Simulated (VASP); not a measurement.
All values below come from modified Becke-Johnson potential (mBJ), VASP's PBE PAW potentials (set 64) (plane waves; VASP).

The input files of a VASP run:

### POSCAR
```
C
1.0
  2.4397091280   0.0000000000   0.0000000000
  0.0000000000   2.4397091280   0.0000000000
  0.0000000000   0.0000000000   3.5832342014
C
4
Cart
  0.0000000000   0.0000000000   0.0000000000
  1.2198545640   0.0000000000   0.8958085503
  1.2198545640   1.2198545640   1.7916171007
  0.0000000000   1.2198545640   2.6874256510
```

### KPOINTS
```
Automatic mesh
0
Gamma
9 9 6
0 0 0
```

**INCAR**
```
SYSTEM=C
PREC=Accurate; ENCUT=520; LREAL=.FALSE.
LASPH=.TRUE.
EDIFF=1E-6; NELM=200; ALGO=Normal
LMIXTAU=.TRUE.
ISMEAR=0; SIGMA=0.05
METAGGA=MBJ
ISIF=0
LWAVE=.FALSE.; LCHARG=.FALSE.; LORBIT=11
```

**KPOINTS_OPT**
```
k-points along high-symmetry lines
15
Line-mode
Reciprocal
  0.000000   0.000000   0.000000 ! GAMMA
  0.500000   0.500000   0.000000 ! S

  0.000000   0.000000   0.000000 ! GAMMA
  0.000000   0.000000   0.500000 ! Z

  0.000000   0.000000   0.000000 ! GAMMA
  0.500000   0.000000   0.000000 ! X

  0.000000   0.000000   0.000000 ! GAMMA
  0.000000   0.500000   0.000000 ! Y

  0.000000   0.000000   0.000000 ! GAMMA
  0.500000   0.000000   0.500000 ! U

  0.000000   0.000000   0.000000 ! GAMMA
  0.000000   0.500000   0.500000 ! T

  0.500000   0.500000   0.000000 ! S
  0.500000   0.500000   0.500000 ! R

  0.000000   0.000000   0.500000 ! Z
  0.500000   0.500000   0.500000 ! R
```

POTCAR, in this order: C (PBE.64 set). Program: vasp_std. Read from the step before: WAVECAR.

Output

**OSZICAR**
```
       N       E                     dE             d eps       ncg     rms          rms(c)
DAV:   1    -0.458783531425E+01   -0.45878E+01   -0.19064E+00  1444   0.160E+01    0.108E+00
DAV:   2    -0.515575473663E+01   -0.56792E+00   -0.42174E+00  1440   0.251E+01    0.408E+00
DAV:   3    -0.549914239462E+01   -0.34339E+00   -0.79108E-02  1768   0.291E+00    0.472E+00
DAV:   4    -0.453809588864E+01    0.96105E+00   -0.63146E-02  1464   0.273E+00    0.333E+00
DAV:   5    -0.361863466440E+01    0.91946E+00   -0.51744E-02  1532   0.199E+00    0.124E+00
DAV:   6    -0.310831378189E+01    0.51032E+00   -0.94684E-03  1660   0.116E+00    0.413E-01
DAV:   7    -0.277969862440E+01    0.32862E+00   -0.92510E-03  1460   0.109E+00    0.164E-01
DAV:   8    -0.261422219097E+01    0.16548E+00   -0.38660E-03  1572   0.704E-01    0.848E-02
DAV:   9    -0.266597654773E+01   -0.51754E-01   -0.79178E-04  1640   0.380E-01    0.114E-01
DAV:  10    -0.263712353157E+01    0.28853E-01   -0.16901E-04  1564   0.168E-01    0.718E-02
DAV:  11    -0.262409641359E+01    0.13027E-01   -0.70592E-05  1636   0.741E-02    0.590E-03
DAV:  12    -0.261981505210E+01    0.42814E-02   -0.20838E-05  1600   0.583E-02    0.236E-02
DAV:  13    -0.262080345357E+01   -0.98840E-03   -0.10708E-06  1076   0.157E-02    0.138E-02
DAV:  14    -0.261961485634E+01    0.11886E-02   -0.35597E-07   840   0.820E-03    0.780E-03
DAV:  15    -0.262351388078E+01   -0.38990E-02   -0.65067E-07   812   0.865E-03    0.471E-04
DAV:  16    -0.262302392429E+01    0.48996E-03   -0.22771E-07   816   0.540E-03    0.123E-03
DAV:  17    -0.262373656584E+01   -0.71264E-03   -0.24929E-08   788   0.167E-03    0.796E-05
DAV:  18    -0.262373237202E+01    0.41938E-05   -0.10647E-08   784   0.120E-03    0.191E-04
DAV:  19    -0.262388604917E+01   -0.15368E-03   -0.13832E-09   776   0.419E-04    0.608E-05
DAV:  20    -0.262389667507E+01   -0.10626E-04   -0.14902E-09   780   0.455E-04    0.273E-05
DAV:  21    -0.262390759799E+01   -0.10923E-04   -0.17063E-10   764   0.159E-04    0.132E-05
DAV:  22    -0.262390105607E+01    0.65419E-05   -0.29976E-11   780   0.600E-05    0.772E-06
DAV:  23    -0.262390428218E+01   -0.32261E-05   -0.77345E-12   776   0.349E-05    0.218E-05
DAV:  24    -0.262390110374E+01    0.31784E-05   -0.40155E-12   772   0.236E-05    0.141E-05
DAV:  25    -0.262389968030E+01    0.14234E-05   -0.98354E-13   748   0.139E-05    0.100E-05
DAV:  26    -0.262389560835E+01    0.40719E-05    0.97592E-14   740   0.676E-06    0.272E-06
DAV:  27    -0.262389445578E+01    0.11526E-05   -0.84382E-13   732   0.967E-06    0.201E-06
DAV:  28    -0.262389353763E+01    0.91816E-06   -0.35833E-13   732   0.391E-06
   1 F= -.26238935E+01 E0= -.26238935E+01  d E =-.672472E-18
       N       E                     dE             ncg
       N       E                     dE             ncg
```

### OUTCAR
```
------------------------ aborting loop because EDIFF is reached ----------------------------------------
  volume of cell :       21.33
      direct lattice vectors                 reciprocal lattice vectors
     2.439709128  0.000000000  0.000000000     0.409884928  0.000000000  0.000000000
     0.000000000  2.439709128  0.000000000     0.000000000  0.409884928  0.000000000
     0.000000000  0.000000000  3.583234201     0.000000000  0.000000000  0.279077488
 POSITION                                       TOTAL-FORCE (eV/Angst)
 -----------------------------------------------------------------------------------
      0.00000      0.00000      0.00000         0.000000     -0.000000     -0.000000
      1.21985      0.00000      0.89581        -0.000000      0.000000     -0.000000
      1.21985      1.21985      1.79162         0.000000     -0.000000      0.000000
      0.00000      1.21985      2.68743         0.000000      0.000000      0.000000
 -----------------------------------------------------------------------------------
    total drift:                                0.000000     -0.000000      0.000000
  FREE ENERGIE OF THE ION-ELECTRON SYSTEM (eV)
  ---------------------------------------------------
  free  energy   TOTEN  =        -2.6238935376 eV

  energy  without entropy=       -2.6238935376  energy(sigma->0) =       -2.62389354

     CMBJ =    1.0000

     CMBJA=   -0.0120

     CMBJB=    1.0230

     CMBJE=    0.5000

    CMBJ =    1.2765

 total charge

# of ion       s       p       d       tot
------------------------------------------
    1        0.884   1.802   0.000   2.686
    2        0.884   1.802   0.000   2.686
    3        0.884   1.802   0.000   2.686
    4        0.884   1.802   0.000   2.686
--------------------------------------------------
tot          3.535   7.209   0.000  10.744
```
(Selected blocks of OUTCAR.)

**OUTCAR**
```
 val. band max:       10.5870566356   @ k =   0.0000   0.0000   0.0000

 cond. band min:      15.1706556995   @ k =   0.3333   0.3333   0.0000


 Fermi energy:        10.8733352083

 k-point     1 :       0.0000    0.0000    0.0000
  band No.  band energies     occupation
      1     -12.2136      2.00000
      2      -3.4943      2.00000
      3      -3.4943      2.00000
      4       4.2788      2.00000
      5       4.2788      2.00000
      6       9.9083      2.00000
      7      10.5871      2.00000
      8      10.5871      2.00000
      9      16.6632      0.00000
     10      16.6632      0.00000
     11      17.0143      0.00000
     12      17.0143      0.00000

 k-point     2 :       0.1111    0.0000    0.0000
  band No.  band energies     occupation
      1     -11.9688      2.00000
      2      -3.4036      2.00000
      3      -3.2682      2.00000
      4       3.1494      2.00000
      5       4.4802      2.00000
      6       9.1153      2.00000
      7       9.3268      2.00000
      8      10.4663      2.00000
      9      16.8645      0.00000
     10      17.2719      0.00000
     11      17.5411      0.00000
     12      18.3650      0.00000

 k-point     3 :       0.2222    0.0000    0.0000
  band No.  band energies     occupation
      1     -11.2382      2.00000
      2      -3.3957      2.00000
      3      -2.5933      2.00000
      4       1.1776      2.00000
      5       5.0651      2.00000
      6       6.8722      2.00000
      7       7.2849      2.00000
      8      10.0672      2.00000
      9      17.4579      0.00000
     10      18.0379      0.00000
     11      18.7893      0.00000
     12      20.1301      0.00000

 k-point     4 :       0.3333    0.0000    0.0000
  band No.  band energies     occupation
      1     -10.0361      2.00000
      2      -4.4339      2.00000
      3      -1.4754      2.00000
      4       0.5099      2.00000
      5       4.3282      2.00000
      6       5.1479      2.00000
...
```

mBJ is a potential without an energy functional, so only the levels count.

The compound is C in the diamond structure. This cell is a film held at an in-plane strain of -3 % and -3 %.
